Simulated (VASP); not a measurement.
Level of theory: PBEsol GGA, VASP's PBE PAW potentials (set 64) (plane waves; VASP).

The input files of a VASP run:

INCAR:
```
! general
SYSTEM   =  Ni
PREC     =  Accurate
ENCUT    =  300
LREAL    =  .False.
LASPH    =  .True.

! electronic loop
EDIFF    =  1E-6
NELM     =  100
ALGO     =  Normal
LMAXMIX  =  4

! smearing
ISMEAR   =  -1
SIGMA    =  0.1

! functional
GGA      =  PS

! spin
ISPIN    =  2

! ions
ISIF     =  2

! output
LWAVE    =  .False.
LCHARG   =  .False.
LORBIT   =  11
```

**POSCAR**
```
Ni
7.9932960
  0.3005320959   0.0000000000   0.0000000000
 -0.1502660479   0.2602684800   0.0000000000
  0.0000000000   0.0000000000   0.5000000000
Ni
2
Cartesian
 -0.0000001503   0.1735124067   0.1250000000
  0.1502661982   0.0867560732   0.3750000000
```

File KPOINTS:
```
Automatic mesh
0
Gamma
  11 11 6
```

POTCAR, in this order: Ni (PBE.64 set). Program: vasp_std. The INCAR's line for the spin-polarised start is left out here.

At this cut-off the stress carries a Pulay error, which pulls relaxed volumes low. The run has a spin-polarised start.

### Question
Estimate the energy per atom (σ→0), cell moment, pressure, band gap (on the k-mesh).

### Answer

```yaml
energy per atom (σ→0): -6.108 eV/atom
cell_moment: 1.13 μB
band gap (on the k-mesh): none (metal, semimetal or under 0.01 eV)
pressure: 10.06 GPa
```

OSZICAR:
```
...
DAV:   7    -0.123162472068E+02    0.53985E+00   -0.21917E+00  4464   0.291E+01    0.289E+00
DAV:   8    -0.122809709443E+02    0.35276E-01   -0.15941E-02  6208   0.214E+00    0.134E+00
DAV:   9    -0.122758136833E+02    0.51573E-02   -0.69156E-04  5352   0.279E-01    0.581E-01
DAV:  10    -0.122738870121E+02    0.19267E-02   -0.27114E-04  6552   0.311E-01    0.884E-02
DAV:  11    -0.122739129133E+02   -0.25901E-04   -0.37715E-05  5008   0.689E-02    0.294E-02
DAV:  12    -0.122739075719E+02    0.53414E-05   -0.36729E-06  4920   0.259E-02    0.174E-02
DAV:  13    -0.122739074233E+02    0.14869E-06   -0.16772E-06  2904   0.156E-02
   1 F= -.12273907E+02 E0= -.12216694E+02  d E =-.114427E+00  mag=     1.1294
```

The structure comes from a computed database's Ni entry (P6_3/mmc); how it stands against other phases isn't given here. The cell was not relaxed at this level.
